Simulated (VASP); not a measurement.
# LaAl3N4 (Pm) in VASP: single point with LDA

Aim: the single point of LaAl3N4 with LDA.

All numbers are computed with VASP 6.6.1; they aren't measurements. Logs are shortened: lines on timing, memory, paths and dates and some standing lists are left out, and cuts for length are marked.

**1. The cell of the first run**

It takes space group Pm (No. 6, monoclinic). Conventional cell: a = 5.286 Å, b = 3.246 Å, c = 5.829 Å, α = 90.00°, β = 92.41°, γ = 90.00°. N (site symmetry m) has 3 Al at 1.97 to 2.02 Å and 1 La at 2.44 Å within 2.6 Å. Within 2.6 Å of N (site symmetry m) lie 4 Al at 1.97 to 2.03 Å. N (site symmetry m) has 2 Al at 1.81 to 1.83 Å and 2 La at 2.21 Å within 2.4 Å. Within 2.5 Å of N (site symmetry m) lie 3 Al at 1.86 to 1.89 Å and 1 La at 2.32 Å. Al (site symmetry m) has 4 N at 1.81 to 1.97 Å within 2.4 Å. Al (site symmetry m) has 4 N at 1.83 to 2.03 Å within 2.4 Å. Al (site symmetry m) has 4 N at 1.86 to 2.02 Å within 2.5 Å. La (site symmetry m) has 5 N at 2.21 to 2.85 Å within 2.9 Å.

**2. Single point, LDA**

The input, INCAR:

```
PREC     = Accurate       # precision mode
ENCUT    = 520            # plane-wave cutoff, eV
EDIFF    = 1E-7           # SCF threshold, eV
ISMEAR   = 0              # smearing method
SIGMA    = 0.01           # smearing width, eV
LREAL    = F              # projectors in reciprocal space
LASPH    = T              # aspherical terms in the spheres
NELM     = 60             # most SCF steps
ALGO     = Normal         # electronic algorithm
ISIF     = 2              # what is computed and relaxed
LWAVE    = F              # write WAVECAR
LCHARG   = F              # write CHGCAR
NBANDS   = 30             # bands
```

The input, KPOINTS:

```
Automatic mesh
0
Gamma
  8 5 5
```

The input, POSCAR:

```
LaAl3N4
1.0
    3.2460984374      0.0000000000      0.0000000000
    0.0000000000      5.8281396238     -0.1222091256
    0.0000000000     -0.1116804354      5.2846609153
N Al La
4 3 1
Direct
    0.0000000000      0.3318276608      0.4566676782
    0.5000000000      0.8235910493      0.3573505914
    0.5000000000      0.1183141734      0.8520397045
    1.0000000000      0.7162180192      0.8535098491
    0.5000000000      0.8374787301     -0.0135613094
    0.5000000000      0.1489284055      0.5089522551
    1.0000000000      0.6779987847      0.5014330280
    0.0000000000      0.3456431770     -0.0043917968
```

Potentials or basis: VASP PAW LDA potentials, release 64 (N, Al, La).

Launch:

```
cat potpaw_LDA.64/N/POTCAR potpaw_LDA.64/Al/POTCAR potpaw_LDA.64/La/POTCAR > POTCAR
mpirun -np 1 vasp_std > vasp.out
```

OUTCAR:

```text
PREC = Accurate
   ENCUT = 520
   EDIFF = 1E-7
   ISMEAR = 0
   LREAL = F
   LASPH = T
   NELM = 60
   ISIF = 2

 ion  position               nearest neighbor table
   1  0.000  0.332  0.457-   6 1.97   6 1.97   7 2.02   8 2.44
   2  0.500  0.824  0.357-   5 1.97   7 2.00   7 2.00   6 2.03
   3  0.500  0.118  0.852-   5 1.81   6 1.83   8 2.21   8 2.21
   4  0.000  0.716  0.854-   7 1.86   5 1.89   5 1.89   8 2.32
   5  0.500  0.837  0.986-   3 1.81   4 1.89   4 1.89   2 1.97   7 3.14   7 3.14   6 3.17   6 3.24
                             8 3.30   8 3.30   7 3.33   7 3.33   8 3.38   8 3.38
   6  0.500  0.149  0.509-   3 1.83   1 1.97   1 1.97   2 2.03   5 3.17   7 3.19   7 3.19   8 3.21
                             8 3.21   5 3.24   8 3.40   8 3.40
   7  0.000  0.678  0.501-   4 1.86   2 2.00   2 2.00   1 2.02   5 3.14   5 3.14   6 3.19   6 3.19
                             8 3.24   8 3.32   5 3.33   5 3.33
   8  0.000  0.346  0.996-   3 2.21   3 2.21   4 2.32   1 2.44   6 3.21   6 3.21   7 3.24   5 3.30
                             5 3.30   7 3.32   5 3.38   5 3.38   6 3.40   6 3.40

  LATTYP: Found a simple monoclinic cell.
 ALAT       =     5.2858408517
 B/A-ratio  =     0.6141120265
 C/A-ratio  =     1.1028369821
 COS(beta)  =    -0.0420830990

  Lattice vectors:

 A1 = (   0.0000000000,  -0.1116804354,   5.2846609153)
 A2 = (   3.2460984374,   0.0000000000,   0.0000000000)
 A3 = (   0.0000000000,   5.8281396238,  -0.1222091256)

Analysis of symmetry for initial positions (statically):
=====================================================================
 Subroutine PRICEL returns:
 Original cell was already a primitive cell.

 Routine SETGRP: Setting up the symmetry group for a
 simple monoclinic supercell.

 Subroutine GETGRP returns: Found  2 space group operations
 (whereof  2 operations were pure point group operations)
 out of a pool of  4 trial point group operations.

The static configuration has the point symmetry C_1h.

Analysis of symmetry for dynamics (positions and initial velocities):
=====================================================================
 Subroutine PRICEL returns:
 Original cell was already a primitive cell.

 Routine SETGRP: Setting up the symmetry group for a
 simple monoclinic supercell.

 Subroutine GETGRP returns: Found  2 space group operations
 (whereof  2 operations were pure point group operations)
 out of a pool of  4 trial point group operations.

The dynamic configuration has the point symmetry C_1h.

 Subroutine INISYM returns: Found  2 space group operations
 (whereof  2 operations are pure point group operations),
 and found     1 'primitive' translations
[... 109 lines left out ...]
   EDIFFG = 0.1E-05   stopping-criterion for IOM
   NSW    =      0    number of steps for IOM
   IBRION =     -1    ionic relax: 0-MD 1-quasi-New 2-CG
   NFREE  =      0    steps in history (QN), initial steepest desc. (CG)
   ISIF   =      2    stress and relaxation
   ISYM   =      2    0-nonsym 1-usesym 2-fastsym
   POTIM  = 0.5000    time-step for ionic-motion
   TEBEG  =    0.0;   TEEND  =   0.0 temperature during run
   PSTRESS=    0.0 pullay stress
   NELECT =      40.0000    total number of electrons
   NUPDOWN=      -1.0000    fix difference up-down
   EMIN   =  10.00;   EMAX   =-10.00  energy-range for DOS
   EFERMI =   0.00;   METHOD = LEGACY
   ISMEAR =     0;   SIGMA  =   0.01  broadening in eV -4-tet -1-fermi 0-gaus
   EFERMI_NEDOS =   21; number of points for ismear=-14 and -15
   IALGO  =     38    algorithm
   IMIX   =      4    mixing-type and parameters
     AMIX     =   0.40;   BMIX     =  1.00
     AMIX_MAG =   1.60;   BMIX_MAG =  1.00
  volume/ion in A,a.u.               =      12.49        84.30
  Fermi-wavevector in a.u.,A,eV,Ry     =   1.206487  2.279930 19.804797  1.455612
  Thomas-Fermi vector in A             =   2.342153
   LORBIT       =      0    0 simple, 1 ext, 2 COOP (PROOUT), +10 PAW based schemes
   GGA     = CA    functional components
   LHFCALC =     F    Hartree Fock is set to
   AEXX    =    0.0000 exact exchange contribution
   IVDW    =     0    specifies the selected vdW correction
   LEPSILON=     F    determine dielectric tensor
   LRPA    =     F    only Hartree local field effects (RPA)
 non-spin polarized calculation
 Gauss-broadening in eV      SIGMA  =   0.01
  energy-cutoff  :      520.00
  volume of cell :       99.93
 maximum number of plane-waves:      2711
   NGX = 13   NGY = 21   NGZ = 19

 number of electron      40.0000004 magnetization

 Free energy of the ion-electron system (eV)
  ---------------------------------------------------
  ext. energy  EPLUGINS =         0.00000000
  ---------------------------------------------------
  free energy    TOTEN  =       -64.58030033 eV

  energy without entropy =      -64.58030033  energy(sigma->0) =      -64.58030033

 E-fermi :   7.5921     XC(G=0): -11.0829

 val. band max:        7.4405931544   @ k =   0.5000  -0.4000   0.4000
 cond. band min:       8.6378109524   @ k =   0.0000   0.0000   0.0000
 fundamental gap:      1.1972177979
 Fermi energy:         7.5920920871

 k-point     1 :       0.0000    0.0000    0.0000
  band No.  band energies     occupation
      1     -23.3334      2.00000
      2      -9.0797      2.00000
      3      -8.1695      2.00000
      4      -7.5889      2.00000
      5      -6.3446      2.00000
      6      -6.0096      2.00000
[... 781 lines left out ...]
     29      12.1570      0.00000
     30      12.2845      0.00000

 [... further k-points ...]
[... 5 lines left out ...]
  --------------------------------------------------------------------------------------
  -------------------------------------------------------------------------------------
  Total        0.1501351      0.1643198      0.2520585      0.0000000     -0.0366340      0.0000000
  in kB        2.4070019      2.6344149      4.0410641      0.0000000     -0.5873259      0.0000000
  external PRESSURE =       3.0274936 kB  Pullay stress =       0.0000000 kB

 VOLUME and BASIS-vectors are now :
 -----------------------------------------------------------------------------
  energy-cutoff  :      520.00
  volume of cell :       99.93
      direct lattice vectors                 reciprocal lattice vectors
     3.246098437  0.000000000  0.000000000     0.308062130  0.000000000  0.000000000
     0.000000000  5.828139624 -0.122209126     0.000000000  0.171657406  0.003627626
     0.000000000 -0.111680435  5.284660915     0.000000000  0.003969621  0.189310789

 POSITION                                       TOTAL-FORCE (eV/Angst)
 -----------------------------------------------------------------------------------
      0.00000      1.88294      2.37278         0.000000      0.008967     -0.011441
      1.62305      4.76009      1.78783         0.000000      0.002418     -0.002759
      1.62305      0.59440      4.48828         0.000000      0.039849      0.030593
      0.00000      4.07890      4.42298         0.000000     -0.019508      0.022721
      1.62305      4.77078      5.11065         0.000000     -0.023928      0.023984
      1.62305      0.81114      2.67144         0.000000     -0.002951     -0.035491
      0.00000      3.89547      2.56705         0.000000     -0.006395     -0.026142
      0.00000      1.90327      5.21921         0.000000      0.001550     -0.001466
 -----------------------------------------------------------------------------------
    total drift:                                0.000000      0.000362     -0.000052

  FREE ENERGIE OF THE ION-ELECTRON SYSTEM (eV)
  ---------------------------------------------------
  free  energy   TOTEN  =       -64.5803003309 eV

  energy  without entropy=      -64.5803003309  energy(sigma->0) =      -64.58030033
```

stdout:

```text
POSCAR found type information on POSCAR N AlLa
 POSCAR found :  3 types and       8 ions
 scaLAPACK will be used
 LDA part: xc-table for (Slater(with rela. corr.)+CA(PZ))
 , standard interpolation
 POSCAR, INCAR and KPOINTS ok, starting setup
 FFT: planning ... GRIDC
 FFT: planning ... GRID_SOFT
 FFT: planning ... GRID
 WAVECAR not read
 entering main loop
```

Run time: 88 s. Hardware: 1 thread of Intel Xeon 6975P-C (Granite Rapids), shared host; peak memory 0.31 GiB.

What came out:

```
Free energy            : -64.5803 eV
Pressure               : 0.3 GPa
Largest force          : 0.050 eV/Å
Band gap on the k mesh : 1.20 eV, indirect (least direct gap 2.06 eV)
```

Forces on the atoms (eV/Å):
```
N    0.000  0.009 -0.011
N    0.000  0.002 -0.003
N    0.000  0.040  0.031
N    0.000 -0.020  0.023
Al   0.000 -0.024  0.024
Al   0.000 -0.003 -0.035
Al   0.000 -0.006 -0.026
La   0.000  0.002 -0.001
```

Levels at points of the mesh, in eV from the valence-band top:
| k point | band 18 | band 19 | band 20 | band 21 | band 22 | band 23 |
| --- | --- | --- | --- | --- | --- | --- |
| (0.00, 0.00, 0.00) | -1.64 | -1.42 | -1.16 | 1.20 | 2.19 | 3.08 |
| (0.50, 0.00, 0.00) | -1.70 | -1.02 | -0.66 | 2.37 | 3.34 | 3.37 |

Caveat: spin-orbit coupling is left out, which moves the levels of the heavy elements.
